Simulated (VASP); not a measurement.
# AlOs (P6_3/mmc) in VASP: a series of runs, part 2 of 2

VASP 6.6.1. Earlier steps stand in the parts before.

### Step 4. Relaxation of shape and atoms at fixed volume, PBEsol (17.14 Å³/atom)

This run uses another cell than the first one, of 17.14 Å³/atom.

INCAR reads:

```
PREC     = Accurate       # precision mode
ENCUT    = 600            # plane-wave cutoff, eV
EDIFF    = 1E-6           # SCF threshold, eV
ISMEAR   = 0              # smearing method
SIGMA    = 0.05           # smearing width, eV
LREAL    = F              # projectors in reciprocal space
LASPH    = T              # aspherical terms in the spheres
NELM     = 60             # most SCF steps
ALGO     = Normal         # electronic algorithm
ISIF     = 4              # what is computed and relaxed
LWAVE    = F              # write WAVECAR
LCHARG   = F              # write CHGCAR
GGA      = PS             # functional
IBRION   = 2              # ionic algorithm
NSW      = 60             # ionic steps
EDIFFG   = -0.01          # ionic threshold
```

KPOINTS reads:

```
Automatic mesh
0
Gamma
  10 10 6
```

POSCAR reads:

```
AlOs
1.0
    3.9935152242      0.0000000000      0.0000000000
   -1.9967576121      3.4584856346      0.0000000000
    0.0000000000      0.0000000000      4.9642452314
Os Al
2 2
Direct
    0.0000000000      0.0000000000      0.0000000000
    0.0000000000      0.0000000000      0.5000000000
    0.3333333333      0.6666666667      0.2500000000
    0.6666666667      0.3333333333      0.7500000000
```

Potentials or basis: VASP PAW PBE potentials, release 64 (Os, Al).

The run is started by

```bash
$ cat potpaw_PBE.64/Os/POTCAR potpaw_PBE.64/Al/POTCAR > POTCAR
$ mpirun -np 1 vasp_std > vasp.out
```

OUTCAR:

```text
PREC = Accurate
   ENCUT = 600
   EDIFF = 1E-6
   ISMEAR = 0
   LREAL = F
   LASPH = T
   NELM = 60
   ISIF = 4
   GGA = PS
   IBRION = 2
   NSW = 60
   EDIFFG = -0.01

 ion  position               nearest neighbor table
   1  0.000  0.000  0.000-   2 2.48   2 2.48   4 2.62   3 2.62   4 2.62   3 2.62   4 2.62   3 2.62

   2  0.000  0.000  0.500-   1 2.48   1 2.48   4 2.62   3 2.62   4 2.62   3 2.62   4 2.62   3 2.62

   3  0.333  0.667  0.250-   1 2.62   2 2.62   1 2.62   2 2.62   1 2.62   2 2.62
   4  0.667  0.333  0.750-   1 2.62   2 2.62   1 2.62   2 2.62   1 2.62   2 2.62

  LATTYP: Found a hexagonal cell.
 ALAT       =     3.9935152242
 C/A-ratio  =     1.2430765761

  Lattice vectors:

 A1 = (   3.9935152242,   0.0000000000,   0.0000000000)
 A2 = (  -1.9967576121,   3.4584856346,   0.0000000000)
 A3 = (   0.0000000000,   0.0000000000,   4.9642452314)

Analysis of symmetry for initial positions (statically):
=====================================================================
 Subroutine PRICEL returns:
 Original cell was already a primitive cell.

 Routine SETGRP: Setting up the symmetry group for a
[... 244 lines left out ...]
     12       8.0392      0.00000
     13       9.6986      0.00000
     14       9.6986      0.00000
[... 401 lines left out ...]
      2       0.6995      2.00000
      3       1.0556      2.00000
      4       1.9524      2.00000
      5       2.0410      2.00000
      6       3.5119      2.00000
      7       4.5010      2.00000
      8       5.0181      2.00000
      9       5.3334      2.00000
     10       5.9212      2.00000
     11       6.2991      0.00055
     12       7.0103      0.00000
     13       7.2959      0.00000
     14       7.5734      0.00000
     15       8.3674      0.00000

 [... further k-points ...]

------------------------ aborting loop because EDIFF is reached ----------------------------------------

  FORCE on cell =-STRESS in cart. coord.  units (eV):
  Direction    XX          YY          ZZ          XY          YZ          ZX
  --------------------------------------------------------------------------------------
  -------------------------------------------------------------------------------------
  Total       -1.1667803     -1.1667803     -1.2178597      0.0000000      0.0000000     -0.0000000
  in kB      -27.2649759    -27.2649759    -28.4585854      0.0000000      0.0000000     -0.0000000
  external PRESSURE =     -27.6628457 kB  Pullay stress =       0.0000000 kB

 VOLUME and BASIS-vectors are now :
 -----------------------------------------------------------------------------
  energy-cutoff  :      600.00
  volume of cell :       68.56
      direct lattice vectors                 reciprocal lattice vectors
     4.004289884  0.000000000  0.000000000     0.249732170  0.144182935 -0.000000000
    -2.002144942  3.467816763  0.000000000     0.000000000  0.288365871 -0.000000000
     0.000000000  0.000000000  4.937565800     0.000000000 -0.000000000  0.202528947

 POSITION                                       TOTAL-FORCE (eV/Angst)
 -----------------------------------------------------------------------------------
      0.00000      0.00000      4.93757        -0.000000     -0.000000     -0.000000
      0.00000      0.00000      2.46878         0.000000      0.000000     -0.000000
     -0.00000      2.31188      1.23439         0.000000     -0.000000     -0.000000
      2.00214      1.15594      3.70317         0.000000      0.000000      0.000000
 -----------------------------------------------------------------------------------
    total drift:                                0.000000     -0.000000     -0.000000

  FREE ENERGIE OF THE ION-ELECTRON SYSTEM (eV)
  ---------------------------------------------------
  free  energy   TOTEN  =       -31.4944462969 eV

  energy  without entropy=      -31.4899830147  energy(sigma->0) =      -31.49221466

 reached required accuracy - stopping structural energy minimisation
```

OSZICAR:

```text
N       E                     dE             d eps       ncg     rms          rms(c)
DAV:   1     0.107674618810E+03    0.10767E+03   -0.10326E+04  1688   0.144E+03
DAV:   2    -0.213040749602E+02   -0.12898E+03   -0.12393E+03  1884   0.358E+02
DAV:   3    -0.323455056772E+02   -0.11041E+02   -0.10284E+02  2417   0.746E+01
[... 13 lines left out ...]
DAV:   3    -0.314945541219E+02    0.39932E-03   -0.10985E-03  1821   0.273E-01    0.115E-01
DAV:   4    -0.314944497362E+02    0.10439E-03   -0.38117E-04  2112   0.127E-01    0.136E-02
DAV:   5    -0.314944477802E+02    0.19560E-05   -0.46288E-05  2225   0.510E-02    0.112E-02
DAV:   6    -0.314944463815E+02    0.13987E-05   -0.45257E-06  1756   0.169E-02    0.297E-03
DAV:   7    -0.314944462969E+02    0.84618E-07   -0.66260E-07   980   0.653E-03
   2 F= -.31494446E+02 E0= -.31492215E+02  d E =-.201524E-02
```

CONTCAR:

```text
AlOs
   1.00000000000000
     4.0042898835815794    0.0000000000000000    0.0000000000000000
    -2.0021449417907897    3.4678167633405059    0.0000000000000000
     0.0000000000000000    0.0000000000000000    4.9375657997204314
  Os              Al
     2     2
Direct
     0.0000000000000000    0.0000000000000000    1.0000000000000000
     0.0000000000000000    0.0000000000000000    0.5000000000000000
     0.3333333332999970    0.6666666667000030    0.2500000000000000
     0.6666666667000030    0.3333333332999970    0.7500000000000000

  0.00000000E+00  0.00000000E+00  0.00000000E+00
  0.00000000E+00  0.00000000E+00  0.00000000E+00
  0.00000000E+00  0.00000000E+00  0.00000000E+00
  0.00000000E+00  0.00000000E+00  0.00000000E+00
```

Wall time 59 s (1 thread of Intel Xeon 6975P-C (Granite Rapids), shared host); peak memory 0.24 GiB.

What came out:

```
Free energy               : -31.4944 eV
Energy gained by relaxing : 0.5 meV/atom
Ionic steps               : 2
Pressure after relaxing   : -2.8 GPa
Band gap on the k mesh    : zero (bands 11 and 12 overlap by 3.48 eV)
```

Stress tensor (GPa, compression positive):
```
-2.73  0.00  0.00
 0.00 -2.73  0.00
 0.00  0.00 -2.85
```

The path:
```tsv
step	energy change (eV)	largest force (eV/Å)	pressure (GPa)	volume (Å³)
1	0.0000	0.0000	-3.19	68.56
2	-0.0020	0.0000	-2.77	68.56
```

Final structure:
```
Os Al
1.0
     4.00429    0.00000    0.00000
    -2.00214    3.46782    0.00000
     0.00000    0.00000    4.93757
Os Al
2 2
Direct
  0.00000 0.00000 0.00000
  0.00000 0.00000 0.50000
  0.33333 0.66667 0.25000
  0.66667 0.33333 0.75000
```

Caveat: the PAW data sets were made with another functional, which shifts forces and pressure a little; spin-orbit coupling is left out, which moves the levels of the heavy elements.

### Step 5. Overview

| cell | gap on the mesh (eV) | pressure (GPa) |
| --- | --- | --- |
| relaxed from a = 3.900, b = 3.900, c = 4.899 Å, angles 90.0, 90.0, 120.0°, 4 atoms | none | 7.2 |
| relaxed from a = 3.941, b = 3.941, c = 4.898 Å, angles 90.0, 90.0, 120.0°, 4 atoms | none | 3.5 |
| relaxed from a = 3.994, b = 3.994, c = 4.964 Å, angles 90.0, 90.0, 120.0°, 4 atoms | none | -2.8 |

Alike in all rows: task relaxation of shape and atoms at fixed volume; level PBEsol; potentials or basis VASP PAW PBE potentials, release 64 (Os, Al); no spin polarisation; k mesh 10 × 10 × 6; cutoff (eV) 600; smearing gaussian 0.05 eV.

Caveats: the PAW data sets were made with another functional, which shifts forces and pressure a little; spin-orbit coupling is left out, which moves the levels of the heavy elements.

Total energies depend on the potentials used, so only differences within one code and one set of settings carry meaning.
